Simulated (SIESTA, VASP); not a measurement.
The input files of a VASP run:

POSCAR:
```
MgH2
4.520
  1.0000000000   0.0000000000   0.0000000000
  0.0000000000   1.0000000000   0.0000000000
  0.0000000000   0.0000000000   0.6681415929
Mg H
2 4
direct
 -0.0085630000  -0.0218680000   0.0005230000
  0.5092870000   0.4927270000   0.5086700000
  0.3176560000   0.3041030000   0.0108940000
  0.7949300000   0.2104460000   0.4975090000
  0.2000860000   0.8058380000   0.4936510000
  0.6866040000   0.7087540000  -0.0112480000
```

### INCAR
```
EDIFF=1E-6   # SCF stop (eV)
SYSTEM=MgH2
LWAVE=.FALSE.
LASPH=.TRUE.
SIGMA=0.01   # width (eV)
ENCUT=300
ISMEAR=-1   # Fermi-Dirac
GGA=PE   # PBE
LREAL=.FALSE.
LCHARG=.FALSE.
ALGO=Normal
PREC=Accurate
ISIF=2
NELM=100   # most electronic steps
```

### KPOINTS
```
Automatic
0
G
 5 5 7
0 0 0
```

POTCAR, in this order: Mg H (PBE.64 set). Program: vasp_std.

### Question
Write an input for SIESTA that does the same calculation.

### Answer
One input that does it (GGA PBE, numerical atomic orbitals DZP, PseudoDojo PBE standard norm-conserving potentials (rewritten from UPF to PSML)):
```
# files in the folder: Mg.psml H.psml (PseudoDojo PBE standard)
SystemName  MgH2
SystemLabel siesta

NumberOfAtoms                6
NumberOfSpecies              2
%block ChemicalSpeciesLabel
  1 12 Mg
  2 1 H
%endblock ChemicalSpeciesLabel
LatticeConstant              4.520000 Ang
%block LatticeVectors
     1.000000000    0.000000000    0.000000000
     0.000000000    1.000000000    0.000000000
     0.000000000    0.000000000    0.668141593
%endblock LatticeVectors
AtomicCoordinatesFormat      ScaledCartesian
%block AtomicCoordinatesAndAtomicSpecies
    -0.008563000   -0.021868000    0.000349438  1
     0.509287000    0.492727000    0.339863584  1
     0.317656000    0.304103000    0.007278735  2
     0.794930000    0.210446000    0.332406456  2
     0.200086000    0.805838000    0.329828765  2
     0.686604000    0.708754000   -0.007515257  2
%endblock AtomicCoordinatesAndAtomicSpecies

XC.functional                GGA
XC.authors                   PBE
PAO.BasisSize                DZP
PAO.EnergyShift              0.01 Ry
MeshCutoff                   350 Ry
%block kgrid.MonkhorstPack
    5   0   0  0.0
    0   5   0  0.0
    0   0   7  0.0
%endblock kgrid.MonkhorstPack
OccupationFunction           FD
ElectronicTemperature        10.0 meV

MaxSCFIterations             150
SCF.Mixer.Method             Broyden
SCF.Mixer.Weight             0.2
SCF.Mixer.History            6
SCF.DM.Tolerance             1.0E-05
Diag.ParallelOverK           true
WriteForces                  true
Charge.Mulliken              end
```
Both inputs were run and reached self-consistency, which says nothing on mesh or cut-off. Potentials, basis and cut-offs are each code's own, so they don't translate, and total energies aren't comparable.

The structure is a typed MgH2 crystal (P4_2/mnm). The cell was not relaxed at this level, atoms are displaced from their ideal sites, and it may have been scaled.
